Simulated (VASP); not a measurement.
Output of a VASP run:

**OSZICAR**
```
       N       E                     dE             d eps       ncg     rms          rms(c)
DAV:   1     0.342321775767E+03    0.34232E+03   -0.21080E+04  3312   0.159E+03
DAV:   2    -0.801203513681E+01   -0.35033E+03   -0.33900E+03  3184   0.411E+02
DAV:   3    -0.275952536046E+02   -0.19583E+02   -0.18889E+02  3814   0.101E+02
DAV:   4    -0.281232994606E+02   -0.52805E+00   -0.52578E+00  3458   0.152E+01
DAV:   5    -0.281327796358E+02   -0.94802E-02   -0.94731E-02  3598   0.257E+00    0.141E+01
DAV:   6    -0.297852784190E+02   -0.16525E+01   -0.34357E+01  3352   0.563E+01    0.223E+01
DAV:   7    -0.260409219920E+02    0.37444E+01   -0.13470E+01  3238   0.399E+01    0.626E+00
DAV:   8    -0.261915706322E+02   -0.15065E+00   -0.79993E-01  3270   0.490E+00    0.306E+00
DAV:   9    -0.261880630289E+02    0.35076E-02   -0.21046E-01  3428   0.378E+00    0.158E+00
DAV:  10    -0.261928614225E+02   -0.47984E-02   -0.21257E-02  3312   0.927E-01    0.993E-01
DAV:  11    -0.261956139037E+02   -0.27525E-02   -0.37335E-03  3642   0.534E-01    0.481E-01
DAV:  12    -0.261963240988E+02   -0.71020E-03   -0.23146E-03  3590   0.414E-01    0.151E-01
DAV:  13    -0.261963131778E+02    0.10921E-04   -0.32045E-04  3440   0.129E-01    0.113E-01
DAV:  14    -0.261963420565E+02   -0.28879E-04   -0.14562E-04  3472   0.103E-01    0.409E-02
DAV:  15    -0.261963450698E+02   -0.30134E-05   -0.83389E-06  3196   0.233E-02    0.150E-02
DAV:  16    -0.261963448814E+02    0.18848E-06   -0.11252E-06  1780   0.922E-03
   1 F= -.26196345E+02 E0= -.26196196E+02  d E =-.446273E-03  mag=     7.0758
```

OUTCAR:
```
------------------------ aborting loop because EDIFF is reached ----------------------------------------
  FORCE on cell =-STRESS in cart. coord.  units (eV):
  Direction    XX          YY          ZZ          XY          YZ          ZX
  --------------------------------------------------------------------------------------
  Total       -2.6309253     -2.6309259     -3.3068083     -0.0000000      0.0000000     -0.0000000
  in kB      -46.4418209    -46.4418307    -58.3726950     -0.0000000      0.0000000     -0.0000000
  external PRESSURE =     -50.4187822 kB  Pullay stress =       0.0000000 kB
  volume of cell :       90.76
      direct lattice vectors                 reciprocal lattice vectors
     2.106300000 -3.648219000  0.000000000     0.237383089 -0.137053176  0.000000000
     2.106300000  3.648219000  0.000000000     0.237383089  0.137053176  0.000000000
     0.000000000  0.000000000  5.905800000     0.000000000  0.000000000  0.169325070
 POSITION                                       TOTAL-FORCE (eV/Angst)
 -----------------------------------------------------------------------------------
      0.00000      0.00000      2.95290        -0.000000      0.000000     -0.000000
      0.00000      0.00000      0.00000        -0.000000      0.000000     -0.000000
      2.10630      1.21608      1.47645        -0.000000     -0.000000      0.000000
      2.10630     -1.21608      4.42935         0.000000     -0.000000      0.000000
 -----------------------------------------------------------------------------------
    total drift:                               -0.000000     -0.000000      0.000000
  FREE ENERGIE OF THE ION-ELECTRON SYSTEM (eV)
  ---------------------------------------------------
  free  energy   TOTEN  =       -26.1963448814 eV

  energy  without entropy=      -26.1958986082  energy(sigma->0) =      -26.19619612

 total charge

# of ion       s       p       d       tot
------------------------------------------
    1        0.266   6.191   4.999  11.456
    2        0.266   6.191   4.999  11.456
    3        1.149   1.243   0.034   2.427
    4        1.149   1.243   0.034   2.427
--------------------------------------------------
tot          2.830  14.869  10.067  27.766

 magnetization (x)

# of ion       s       p       d       tot
------------------------------------------
    1        0.040   0.026   3.505   3.572
    2        0.040   0.026   3.505   3.572
    3        0.016  -0.150   0.006  -0.128
    4        0.016  -0.150   0.006  -0.128
--------------------------------------------------
tot          0.113  -0.248   7.021   6.887
```
(Selected blocks of OUTCAR.)

File POSCAR:
```
MnSb
1
    2.1063000000    -3.6482190000     0.0000000000
    2.1063000000     3.6482190000     0.0000000000
    0.0000000000     0.0000000000     5.9058000000
Mn Sb
2 2
Direct
  0.0000000000   0.0000000000   0.5000000000
  0.0000000000   0.0000000000   0.0000000000
  0.3333330000   0.6666670000   0.2500000000
  0.6666670000   0.3333330000   0.7500000000
```

Task: Reconstruct the remaining input files.

Result: One answer among several that fit: the input of the run itself, PBE GGA, plane waves, VASP's PBE PAW potentials (set 64).

### INCAR
```
# general
SYSTEM   =  MnSb
PREC     =  Accurate
ENCUT    =  650   # plane-wave cut-off (eV)
LREAL    =  F
LASPH    =  T   # aspherical one-centre terms

# electronic loop
EDIFF    =  1E-6   # SCF stop (eV)
NELM     =  100   # most electronic steps
ALGO     =  Normal   # blocked Davidson
LMAXMIX  =  4   # l cut-off of mixed one-centre charges

# smearing
ISMEAR   =  1
SIGMA    =  0.1   # width (eV)

# functional
GGA      =  PE

# spin
ISPIN    =  2
MAGMOM   =  2*3.6 2*0.0

# ions
ISIF     =  2   # forces and stress, cell fixed

# output
LWAVE    =  F
LCHARG   =  F
LORBIT   =  10
```

File KPOINTS:
```
Automatic
0
G
  8 8 5
```

POTCAR, in this order: Mn_pv Sb (PBE.64 set). Program: vasp_std.

The moments were started parallel, and other spin orders were not tried in this run.

The compound is MnSb in the NiAs type structure. The cell was not relaxed at this level. The run is one of a series of settings (ENCUT = 650 against the base run), some of them coarse on purpose.
